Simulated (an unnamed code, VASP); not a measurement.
## TiSe2: VASP beside the unnamed code

Aim: how closely do two programs agree when they are given the same cell, functional and k mesh? The cell is taken from a series of runs on this material, whose earlier steps may have relaxed, scaled, displaced or heated it; both programs get it as it stands.

Main program and level: unnamed code; plane waves, with VASP 6.6.1 beside it; PBEsol.

### 1. Starting point

The cell holds 3 atoms: 1 Ti and 2 Se. Its edges and angles: a = 3.466 Å, b = 3.440 Å, c = 29.927 Å, α = 90.0°, β = 90.0°, γ = 120.2°. Vacuum lies along c.

### 2. The unnamed code: zone-centre phonons, PBEsol

The unnamed code runs on its PAW soft_1 files.

Second derivatives magnify differences that forces hide, and they need a tight electronic threshold.

Contents of input.yaml:

```yaml
crystal:
  lattice:
    - [3.466020114, 0.0, 0.0]
    - [-1.733010057, 2.971644854, 0.0]
    - [0.0, 0.0, 29.9272]
  atoms:
    - { symbol: Ti, position: [0.0, 0.0, 0.3341441899] }
    - { symbol: Se, position: [0.3341491572, 0.6682983144, 0.3862328081] }
    - { symbol: Se, position: [0.6658508428, 0.3317016856, 0.2820555717] }
  periodic: [true, true, false]
kpoints:
  mp_grid: { grid: [15, 15, 1] }
hamiltonian:
  xc: pbesol
  pseudopotentials: { kind: paw, paw: { folder: soft_1 }, xc_functional: pbe }
scf:
  occupations: { method: methfessel_paxton, width: 0.2 }
output:
  eigenvalues: true
phonons:
  method: dfpt
```

Command:

```sh
dft run input.yaml --threads 4 --pin off --max-ram 16384MiB --backend cpu --events-out ev --progress --plain --runs-dir out
```

Numbers of over 12 decimals in the logs are rounded to 6 here.

The log of the run:

```text
Warning: crystal.symmetry: narrowed to the stabiliser of the run's FFT grids — unitary ops 4 → 2. A phonons.method: dfpt run fills in the rows of the dynamical matrix that it does not solve by its symmetry operations, which is exact only for operations that map its FFT grids onto themselves: filled in by any other, the frequencies could depend on the order in which like atoms are typed, or, by more than the grids' own error, on where the crystal sits among the grids' points. Excluded: 2 operations. The run can therefore solve more perturbations, solve them on more k-points, or both, and cost more. [rest of the remark cut]
Engine: dft, aarch64-unknown-linux-gnu
Pseudopotentials: kind: paw
Pseudopotential: Ti, paw, valence charge 12, recommended cutoff 420 eV (normal), soft_1/Ti.paw
Pseudopotential: Se, paw, valence charge 16, recommended cutoff 420 eV (normal), soft_1/Se.paw
Functional definition: PBEsol
  exchange = pbesol_x
  correlation = pbesol_c
Crystal: 3 atoms, lattice volume = 308.244 Å³
Basis set: ecut = 420 eV, 5993 PW (Γ), exchange–correlation on 48×48×432 points (8 copies of the dense FFT grid, shifted against one another)
Bands: 27, of which v1, the nominal top of the filled ones, is band 22 counted from 1 (21 counted from 0)
Symmetry: 4 space group operations
k-points: 64 of 225 (irreducible under 2 space group operations, time reversal used)
Non-local potential: Ti, projectors of the file, l = 0: 3, l = 1: 2, l = 2: 3, l = 3: 1
Non-local potential: Se, projectors of the file, l = 0: 2, l = 1: 2, l = 2: 3, l = 3: 1
PAW form: soft (Blöchl's): semilocal exchange-correlation on the pseudo side does not see the compensation charge
PAW frozen core: Ti, regenerated for the run's functional, and the local potential with it (the file was generated under x = pbe(κ = 0.804, μ = 0.219515), c = pbe(β = 0.066725))
PAW frozen core: Se, regenerated for the run's functional, and the local potential with it (the file was generated under x = pbe(κ = 0.804, μ = 0.219515), c = pbe(β = 0.066725))
PAW one-centre angular grid: Ti, 590 points (default); XC on 64 Gauss nodes
PAW one-centre angular grid: Se, 590 points (default); XC on 64 Gauss nodes
Initial density: superposition of atomic densities (neutral atoms: chi_scale 0, normalization atom)
Initial wavefunctions: pseudopotential atomic-orbital guess
Functional: x = pbesol(κ = 0.804, μ = 0.123457), c = pbesol(β = 0.046)
SCF iter   1: F=—  HF=-13326.237141 eV  |F-HF|=—  |Δ(HF+E_count)|=         —  Δρ=2.19e-2  dr2=1.92e0  ethr=3.10e-3  ⟨swp⟩=11.4  Hψ=10204  notcnv=0
preconditioner: auto → LDOS  [metal: Δε(μ)=0.026 eV  Ē_g=7.729 eV  σ=0.200 eV  W_gap=0.11  n_scr=18 (ndim 8)  ℏωp=8.5 eV  f_vac=0.764  D(μ)=0.69/eV (n_scr^D=6)  β→1.0]
SCF iter   2: F=—  HF=-13326.481241 eV  |F-HF|=—  |Δ(HF+E_count)|=   2.44e-1  S|Δr|=    0.00e0  Δρ=2.18e-2  dr2=2.52e0  ethr=3.10e-3  ⟨swp⟩=4.0  Hψ=4827  notcnv=0  defer=6
SCF iter   3: F=—  HF=-13325.661363 eV  |F-HF|=—  |Δ(HF+E_count)|=   8.20e-1  S|Δr|=    0.00e0  Δρ=2.33e-3  dr2=1.85e-2  ethr=3.10e-3  ⟨swp⟩=4.0  Hψ=3927  notcnv=0  defer=6
SCF iter   4: F=—  HF=-13325.672958 eV  |F-HF|=—  |Δ(HF+E_count)|=   1.16e-2  S|Δr|=    0.00e0  Δρ=1.65e-3  dr2=1.70e-2  ethr=4.21e-5  ⟨swp⟩=3.4  Hψ=4015  notcnv=0  defer=6
SCF iter   5: F=—  HF=-13325.670836 eV  |F-HF|=—  |Δ(HF+E_count)|=   2.12e-3  S|Δr|=    0.00e0  Δρ=7.68e-4  dr2=1.32e-3  ethr=3.85e-5  ⟨swp⟩=1.6  Hψ=1806  notcnv=0  defer=6
SCF iter   6: F=—  HF=-13325.670479 eV  |F-HF|=—  |Δ(HF+E_count)|=   3.56e-4  S|Δr|=    0.00e0  Δρ=1.69e-4  dr2=2.21e-4  ethr=2.99e-6  ⟨swp⟩=3.8  Hψ=3751  notcnv=0  defer=6
SCF iter   7: F=—  HF=-13325.670452 eV  |F-HF|=—  |Δ(HF+E_count)|=   2.71e-5  S|Δr|=    0.00e0  Δρ=1.78e-5  dr2=1.67e-6  ethr=5.03e-7  ⟨swp⟩=2.7  Hψ=2473  notcnv=0  defer=6
SCF iter   8: F=—  HF=-13325.670509 eV  |F-HF|=—  |Δ(HF+E_count)|=   5.71e-5  S|Δr|=    0.00e0  Δρ=9.60e-6  dr2=1.41e-7  ethr=3.79e-9  ⟨swp⟩=3.7  Hψ=3897  notcnv=0  defer=6
SCF iter   9: F=—  HF=-13325.670509 eV  |F-HF|=—  |Δ(HF+E_count)|=   8.09e-8  S|Δr|=    0.00e0  Δρ=2.08e-6  dr2=8.60e-9  ethr=3.21e-10  ⟨swp⟩=2.9  Hψ=3416  notcnv=0  defer=6
SCF iter  10: F=—  HF=-13325.670509 eV  |F-HF|=—  |Δ(HF+E_count)|=   2.04e-8  S|Δr|=    0.00e0  Δρ=2.66e-7  dr2=2.61e-10  ethr=1.95e-11  ⟨swp⟩=4.0  Hψ=3920  notcnv=0  defer=6
SCF iter  11: F=—  HF=-13325.670509 eV  |F-HF|=—  |Δ(HF+E_count)|=  1.58e-10  S|Δr|=    0.00e0  Δρ=7.47e-8  dr2=3.71e-11  ethr=1.00e-12  ⟨swp⟩=3.7  Hψ=3542  notcnv=0  defer=6
SCF iter  12: F=-13325.670509 eV  HF=-13325.670509 eV  |F-HF|=6.55e-11  |Δ(HF+E_count)|=  9.31e-10  S|Δr|=    0.00e0  Δρ=1.02e-8  dr2=3.44e-13  ethr=1.00e-12  ⟨swp⟩=13.2  Hψ=11322  notcnv=0
SCF 1 converged in 12 iterations: F = -13325.670509 eV  dr2 = 3.44e-13
  greatest PAW one-centre occupation: 1.000 electrons in one spin orbital (limit 2), on the Se atom at site 2 (counted from 0), in its partial waves of l = 2
DFPT response loops at Γ: preconditioner auto → none (partly filled bands, converged f_vac=0.771); β = 0.50; Broyden in place of MSR1
SCF converged after 12 iterations
Stability not checked: this state was not tested for a lower state beside it, because cold or Methfessel-Paxton smearing, or corrected tetrahedra, fill the levels in a way that the test cannot read (fill_not_monotonic; see scf.lower_state_search)
Free energy (F): -13325.670509 eV
Harris-Foulkes:  -13325.670509 eV  (|F-HF|=6.55e-11)
Internal energy: -13325.672456 eV  (E = F + TS)
E sigma→0 (E₀):  -13325.670996 eV
Entropy (-TS):   0.001947 eV (0.649 meV/atom)
Fermi energy:    -5.304164 eV
Step filling:    the computed levels leave a gap of 0.0155 eV = 0.1 smearing widths at the electron count; against every level under it full and every level over it empty, smearing changes F+E_penalty+E_count by +0.214 meV and its σ→0 estimate by -0.272 meV
--- Per-component energies (eV) ---
  E_band       = -1577.436443
  E_kinetic    = 502.145070
  E_local      = -105681.610354  (includes V_loc(G=0)·N_el)
  E_nonlocal   = -644.576129
  E_hartree    = 52561.723930
  E_xc         = -285.054687
  E_vxc        = -326.457596  (∫ρ·V_xc dr)
  E_paw        = -5188.924751  (= ΣΔE_a)
  E_vpaw       = -550.384555  (= ΣTr[D̂ρ^β])
  E_aug_tail   = -0.000782  (compensation charges beyond the density's cutoff)
  E_ewald      = 45408.468958
  E_core_change = 2.156288  (= ΣΔE_core)
  E_smearing   = 0.001947  (= −TS)
  E_closure    = 0.000000  (closes the sum)
  Σ components = -13325.670509   (vs F -13325.670509, Δ=0.00e0)
--- Band table (eV; the first three rows and the last of 64) ---
  k-point 0: bands = [... 18 lower, -7.3454, -6.8868, -4.7729, -4.7265, -4.6284, -4.5530, -4.5217, -1.5640, ... 1 higher]
  k-point 1: bands = [... 18 lower, -7.3992, -6.6392, -5.3247, -5.1645, -4.6249, -4.2674, -4.1840, -1.8320, ... 1 higher]
  k-point 2: bands = [... 18 lower, -7.3684, -6.4162, -6.2526, -5.5931, -4.7059, -3.9518, -3.9347, -2.3361, ... 1 higher]
  k-point 63: bands = [... 18 lower, -8.2234, -7.9594, -7.7369, -7.0215, -4.3416, -3.8856, -3.4926, -2.6636, ... 1 higher]
--- Phonons (Γ-DFPT): 9 representative perturbations + reference, on 64 of 225 k-points (Σ response iterations 39) ---
  ASR residual: 5.151e-5 → 0.000e0 eV/Å²; symmetrization residual: 7.347e-6 eV/Å²
  The last average, over the group as it would stand without the narrowing to the FFT grids, took up to 4.444e-6 eV/Å² of the zone centre's force constants
  ASR residual per site (eV/Å²): 5.15e-5 2.05e-5 3.39e-5
  Γ frequencies (cm⁻¹): 0.00 0.00 0.00 136.69 136.86 148.10 149.46 195.61 311.75
  non-analytic LO–TO correction: not included (Born effective charges unavailable; polar crystals: no LO–TO splitting at Γ)
```

Run time: 4.3 min. Hardware: 4 threads of Arm Neoverse N1, shared host; peak memory 2 GiB.

Reading the cycles: dr2 is the Hartree energy of the density residual (eV), the measure of convergence; HF is the Harris–Foulkes estimate of the energy, which meets the free energy F at convergence.

(Continued in part 2 of 2.)

[Lines on the potential files, build, host, timing and source positions are cut from VASP's logs without a mark.]

[Logs are printed without paths, hosts, clocks, repeated set-up lines and the standing remarks that a program may print on its own settings, such as how far it seeks lower states.]

[Hosts, paths, dates, database ids (printed as entryN), source tags and the programs' standing remarks are cut or masked in the printed files.]

[VASP runs that did not converge can be left out without a line of their own.]
